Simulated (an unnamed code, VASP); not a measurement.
**SnS2 (1T-SnS2 monolayer): VASP beside the unnamed code**

Aim: how closely do two programs agree when they are given the same cell, functional and k mesh? Of the first pair: The structure shown is the start of the unnamed-code relaxation below; VASP solves that cell, so the two are compared at the walk's first step.

Main program and level: unnamed code; plane waves, with VASP 6.6.1 beside it; PBE.

## Step 1: Starting point

The cell holds 3 atoms: 2 S and 1 Sn. Its edges and angles: a = 3.700 Å, b = 3.700 Å, c = 27.430 Å, α = 90.0°, β = 90.0°, γ = 120.0°. Vacuum lies along c. The height across the vacuum is the one that the program set for its solve, not the one typed.

## Step 2: unnamed code: relaxation, PBE

The unnamed code runs on its default PAW (the set named soft_2) files.

The two programs are compared at the cell with which this relaxation starts, whose forces are those of its first step.

Input file input.yaml:

```yaml
crystal:
  lattice:
    - [3.7, 0.0, 0.0]
    - [-1.85, 3.204293994, 0.0]
    - [0.0, 0.0, 17.8151668408]
  atoms:
    - { symbol: S, position: [0.6666666667, 0.3333333333, 0.4490555756] }
    - { symbol: Sn, position: [0.0, 0.0, 0.5] }
    - { symbol: S, position: [0.3333333333, 0.6666666667, 0.5509444244] }
  periodic: [true, true, false]
kpoints:
  mp_grid: { grid: [9, 9, 1] }
hamiltonian:
  xc: pbe
scf:
  occupations: { method: fermi_dirac, width: 0.05 }
relax:
  f_tol: 0.01
  max_steps: 90
  cell: {}
```

Launch:

```console
dft run input.yaml --threads 4 --pin off --max-ram 8192MiB --backend cpu --events-out ev --progress --plain --runs-dir out
```

Numbers of over 12 decimals in the logs are rounded to 6 here.

The log of the run:

```text
Warning: crystal.periodic: the lattice vector that does not repeat stood 0.000° off the slab's normal, 17.815 Å along it as the deck builds it. The run solves the slab on a vector along the normal, 27.430 Å long, with every atom where it was (on the deck's vector they left 16.00 Å outside them, and the widest stretch free of ions among them is 0.91 Å). A fractional position that the run reports is one of the run's ce [...]
crystal.periodic: the lattice vector that does not repeat stood 0.000° off the slab's normal, 17.815 Å along it as the deck builds it. The run solves the slab on a vector along the normal, 27.430 Å long, with every atom where it was (on the deck's vector they left 16.00 Å outside them, and the widest stretch free of ions among them is 0.91 Å). A fractional position that the run reports is one of the run's cell, which [...]
Engine: dft, x86_64-unknown-linux-gnu
Pseudopotentials: kind: paw
Pseudopotential: S, paw, valence charge 6, recommended cutoff 420 eV (normal), S.paw
Pseudopotential: Sn, paw, valence charge 14, recommended cutoff 420 eV (normal), Sn.paw
Functional definition: PBE
  parameter kappa = 0.804
  parameter beta = 0.066725
  exchange = pbe_x(kappa = kappa, mu = beta*pi^2/3)
  correlation = pbe_c(beta = beta)
Crystal: 3 atoms, lattice volume = 325.211 Å³
Basis set: ecut = 420 eV, 6367 PW (Γ), exchange–correlation on 50×50×384 points (8 copies of the dense FFT grid, shifted against one another)
Bands: 17, of which v1, the nominal top of the filled ones, is band 13 counted from 1 (12 counted from 0)
Symmetry: 12 space group operations
Space group: P-3m1 (ITA 164), of the structure as read, at distance tolerance 6.9e-5 Å
k-points: 12 of 81
Non-local potential: S, projectors of the file, l = 0: 2, l = 1: 2, l = 2: 2
Non-local potential: Sn, projectors of the file, l = 0: 2, l = 1: 2, l = 2: 2, l = 3: 2
PAW form: soft (Blöchl's): semilocal exchange-correlation on the pseudo side does not see the compensation charge
PAW one-centre angular grid: S, 110 points (default); XC on 64 Gauss nodes
PAW one-centre angular grid: Sn, 590 points (default); XC on 64 Gauss nodes
Initial density: superposition of atomic densities (neutral atoms: chi_scale 0, normalization atom), corrected by the library's trained network
Initial wavefunctions: pseudopotential atomic-orbital guess
Functional: x = pbe(κ = 0.804, μ = 0.219515), c = pbe(β = 0.066725)
SCF iter   1: F=—  HF=-7825.866740 eV  |F-HF|=—  |Δ(HF+E_count)|=         —  Δρ=2.11e-3  dr2=2.08e-2  ethr=1.77e-3  ⟨swp⟩=14.2  Hψ=2175  notcnv=0
preconditioner: auto → none  [insulator: Δε(μ)=1.723 eV  Ē_g=17.018 eV  σ=0.050 eV  W_gap=1.00  n_scr=14 (ndim 8)  ℏωp=10.5 eV  f_vac=0.786  D(μ)=0.00/eV (n_scr^D=0)  ε∞_Penn≈1.4]
[...]
SCF iter   2: F=—  HF=-7829.477617 eV  |F-HF|=—  |Δ(HF+E_count)|=   1.81e-4  Δρ=1.72e-4  dr2=1.13e-4  ethr=1.96e-6  ⟨swp⟩=2.1  Hψ=292  notcnv=0
SCF iter   3: F=—  HF=-7829.477686 eV  |F-HF|=—  |Δ(HF+E_count)|=   6.89e-5  Δρ=8.73e-5  dr2=5.91e-5  ethr=4.33e-7  ⟨swp⟩=3.2  Hψ=360  notcnv=0
SCF iter   4: F=—  HF=-7829.477673 eV  |F-HF|=—  |Δ(HF+E_count)|=   1.33e-5  Δρ=2.28e-5  dr2=8.00e-7  ethr=2.27e-7  ⟨swp⟩=2.1  Hψ=268  notcnv=0
SCF iter   5: F=-7829.477673 eV  HF=-7829.477673 eV  |F-HF|=7.20e-8  |Δ(HF+E_count)|=   5.93e-7  Δρ=7.00e-6  dr2=1.43e-7  ethr=1.15e-9  ⟨swp⟩=7.3  Hψ=996  notcnv=0
SCF 5 converged in 5 iterations: F = -7829.477673 eV  dr2 = 1.43e-7
relax step   5: F+E_penalty+E_count = -7829.47767302 eV  Δ(F+E_penalty+E_count) = -2.008e-3 eV  max|allowed force component| = 4.131e-3 eV/Å  Δτ_max = 0.0169 Å  P = -0.040 N/m  Ω = 326.039 Å³  energy of the carried Pulay correction = -1.052e-4 eV  fix = [c, alpha, beta]  reactions: c -0.000 N/m  (5 SCF iters, dr2 threshold 3.00e-7 eV, accepted)
[...]
relax step   6: F+E_penalty+E_count = -7829.47772448 eV  Δ(F+E_penalty+E_count) = -5.145e-5 eV  max|allowed force component| = 3.905e-3 eV/Å  Δτ_max = 0.0000 Å  P = -0.072 N/m  Ω = 326.039 Å³  fix = [c, alpha, beta]  reactions: c -0.000 N/m  stress off target by 7.24e-2 N/m on what of the cell is left free  SCF on the basis re-selected at this cell (its energy is not comparable with the rows above)  (6 SCF iters)
[...]
relax step   7: F+E_penalty+E_count = -7829.47778397 eV  Δ(F+E_penalty+E_count) = -5.949e-5 eV  max|allowed force component| = 3.290e-3 eV/Å  Δτ_max = 0.0013 Å  P = -0.043 N/m  Ω = 325.720 Å³  energy of the carried Pulay correction = +1.690e-5 eV  fix = [c, alpha, beta]  reactions: c -0.000 N/m  (5 SCF iters, dr2 threshold 9.38e-9 eV, accepted)
[...]
relax step   8: F+E_penalty+E_count = -7829.47776013 eV  Δ(F+E_penalty+E_count) = +2.384e-5 eV  max|allowed force component| = 3.277e-3 eV/Å  Δτ_max = 0.0000 Å  P = -0.043 N/m  Ω = 325.720 Å³  fix = [c, alpha, beta]  reactions: c -0.000 N/m  stress off target by 4.28e-2 N/m on what of the cell is left free  SCF on the basis re-selected at this cell (its energy is not comparable with the rows above)  (6 SCF iters)
basis re-selected at this cell: Δ(F+E_penalty+E_count) = +2.384e-5 eV, ΔP = -0.000 N/m vs the last step (what re-selecting the basis moved, of the pressure what is left beyond the Pulay correction that the steps carried, after the strain that the cell walked since its last selection, with what the two solves' SCF thresholds leave and, on support functions, any second-order correction that the steps lacked; it is no m [...]
SCF converged after 6 iterations
Free energy (F): -7829.477760 eV
Harris-Foulkes:  -7829.477760 eV  (|F-HF|=1.55e-11)
Internal energy: -7829.477760 eV  (E = F + TS)
E sigma→0 (E₀):  -7829.477760 eV
Entropy (-TS):   -0.000000 eV (-0.000 meV/atom)
Fermi energy:    -6.005542 eV
--- Per-component energies (eV) ---
  E_band       = -458.817751
  E_kinetic    = 399.050373
  E_local      = -29762.334649  (includes V_loc(G=0)·N_el)
  E_nonlocal   = 26.836355
  E_hartree    = 14760.105184
  E_xc         = -574.005732
  E_vxc        = -267.770595  (∫ρ·V_xc dr)
  E_paw        = -5343.126205  (= ΣΔE_a)
  E_vpaw       = -374.809686  (= ΣTr[D̂ρ^β])
  E_aug_tail   = 0.000003  (compensation charges beyond the density's cutoff)
  E_ewald      = 12663.996911
  E_smearing   = -0.000000  (= −TS)
  E_closure    = 0.000000  (closes the sum)
  Σ components = -7829.477760   (vs F -7829.477760, Δ=0.00e0)
--- Forces (eV/Å), atoms counted from 1 ---
  atom   1  S      0.00000000    -0.00000000     0.00327696
  atom   2  Sn    -0.00000000     0.00000000     0.00000000
  atom   3  S     -0.00000000     0.00000000    -0.00327696
  max |Σ_I F_I| component: 3.70e-17 eV/Å
--- 2D stress c σ (N/m, compression-positive) ---
       -0.042790       0.000000      -0.000000
        0.000000      -0.042790      -0.000000
       -0.000000      -0.000000      -0.000000
  P = ½ c Tr σ = -0.0428 N/m
--- Relaxed structure (6 steps of the walk, 6 accepted, 2 SCFs on fresh bases) ---
  F+E_penalty+E_count = -7829.47776013 eV   max|allowed force component| = 3.277e-3 eV/Å   (the final SCF, on the basis selected at the relaxed cell)
  cell:  # Å, volume = 325.7203 Å³
    - [3.702896, 0.0, 0]
    - [-1.851448, 3.206802, 0]
    - [0, 0, 27.430334]
  atoms:
    - { symbol: S, position: [0.666667, 0.333333, 0.270846] }
    - { symbol: Sn, position: [0, 0, 0.324735] }
    - { symbol: S, position: [0.333333, 0.666667, 0.378623] }
```

Run time: 10 s. Hardware: 4 threads of Intel Xeon Platinum 8375C at 2.90GHz (Ice Lake), shared host; peak memory 0.67 GiB.

## Step 3: VASP: single point, PBE, start cell, pair 1

The same cell, functional, mesh and smearing now go to VASP, with its own data sets.

Lines of VASP's logs that name or quote its potential files are left out.

Input file INCAR:

```
SYSTEM = SnS2
PREC = Accurate
ENCUT = 400
EDIFF = 1E-06
NELM = 120
ISMEAR = -1
SIGMA = 0.05
LREAL = .FALSE.
ALGO = Normal
GGA = PE
NBANDS = 19
LORBIT = 11
LWAVE = .FALSE.
LCHARG = .FALSE.
ISIF = 2
LDIPOL = .TRUE.
IDIPOL = 3
DIPOL = 0.5 0.5 0.325
LVHAR = .TRUE.
LASPH = .TRUE.
GGA_COMPAT = .FALSE.
EFERMI = MIDGAP
NELMDL = -8
```

Input file POSCAR:

```
SnS2
1.0
    3.7000000000      0.0000000000      0.0000000000
   -1.8500000000      3.2042940000      0.0000000000
    0.0000000000      0.0000000000     27.4303340000
S Sn
2 1
Direct
    0.6666666667      0.3333333333      0.2916479070
    0.3333333333      0.6666666667      0.3578216182
    0.0000000000      0.0000000000      0.3247347626
```

Input file KPOINTS:

```
Automatic mesh
0
Gamma
9 9 1
0 0 0
```

Potentials, in the order of the species: S and Sn_d (PBE family, release 64).

Launch:

```console
mpirun -np 1 vasp_std
```

The log of the run:

```text
[banner, memory and clock lines left out]
running    1 mpi-ranks, on    1 nodes
 distrk:  each k-point on    1 cores,    1 groups
 distr:  one band on    1 cores,    1 groups

 POSCAR found type information on POSCAR S Sn
 POSCAR found :  2 types and       3 ions
 LDA part: xc-table for (Slater+PW92), standard interpolation
 POSCAR, INCAR and KPOINTS ok, starting setup
 FFT: planning ... GRIDC
 FFT: planning ... GRID_SOFT
 FFT: planning ... GRID
 WAVECAR not read
 entering main loop
       N       E                     dE             d eps       ncg     rms          rms(c)
DAV:   1     0.189878956212E+03    0.18988E+03   -0.99314E+03   552   0.882E+02
DAV:   2     0.105455810714E+02   -0.17933E+03   -0.17383E+03   637   0.223E+02
DAV:   3    -0.100225831244E+02   -0.20568E+02   -0.20521E+02   631   0.936E+01
DAV:   4    -0.104954927220E+02   -0.47291E+00   -0.47241E+00   685   0.162E+01
DAV:   5    -0.105028511547E+02   -0.73584E-02   -0.73574E-02   710   0.182E+00
DAV:   6    -0.105031789960E+02   -0.32784E-03   -0.32784E-03   703   0.281E-01
DAV:   7    -0.105031822928E+02   -0.32968E-05   -0.32969E-05   689   0.312E-02
DAV:   8    -0.105031824226E+02   -0.12977E-06   -0.12967E-06   629   0.541E-03    0.147E+01
DAV:   9    -0.970512931013E+01    0.79805E+00   -0.14832E+00   681   0.149E+01    0.998E+00
DAV:  10    -0.964727300948E+01    0.57856E-01   -0.12662E+00   649   0.882E+00    0.144E+00
DAV:  11    -0.959882039374E+01    0.48453E-01   -0.31954E-01   629   0.611E+00    0.770E-01
DAV:  12    -0.959991699079E+01   -0.10966E-02   -0.12464E-02   534   0.795E-01    0.422E-01
DAV:  13    -0.959973423858E+01    0.18275E-03   -0.36192E-03   684   0.918E-01    0.389E-01
DAV:  14    -0.959965793283E+01    0.76306E-04   -0.65521E-04   564   0.195E-01    0.266E-01
DAV:  15    -0.959967284252E+01   -0.14910E-04   -0.63311E-05   667   0.788E-02    0.166E-01
DAV:  16    -0.959974623623E+01   -0.73394E-04   -0.15681E-04   631   0.145E-01    0.281E-02
DAV:  17    -0.959976072574E+01   -0.14490E-04   -0.11769E-05   630   0.241E-02    0.225E-02
DAV:  18    -0.959978599051E+01   -0.25265E-04   -0.34168E-06   520   0.230E-02    0.135E-02
DAV:  19    -0.959993534545E+01   -0.14935E-03   -0.31459E-05   544   0.245E-02    0.219E-02
DAV:  20    -0.959994402759E+01   -0.86821E-05   -0.71580E-07   569   0.489E-03    0.179E-02
DAV:  21    -0.959998086015E+01   -0.36833E-04   -0.89201E-07   501   0.428E-03    0.191E-02
DAV:  22    -0.959998726700E+01   -0.64068E-05   -0.66812E-07   554   0.567E-03    0.814E-03
DAV:  26    -0.960001053439E+01   -0.20084E-05   -0.49830E-08   490   0.127E-03    0.170E-03
DAV:  27    -0.960001124492E+01   -0.71053E-06   -0.14018E-08   483   0.654E-04
   1 F= -.96000112E+01 E0= -.96000112E+01  d E =-.351828E-08
```

(Part 1 of 2 ends here.)

[Lines on the potential files, build, host, timing and source positions are cut from VASP's logs without a mark.]

[Logs are printed without paths, hosts, clocks, repeated set-up lines and the standing remarks that a program may print on its own settings, such as how far it seeks lower states.]

[Hosts, paths, dates, database ids (printed as entryN), source tags and the programs' standing remarks are cut or masked in the printed files.]

[VASP runs that did not converge can be left out without a line of their own.]
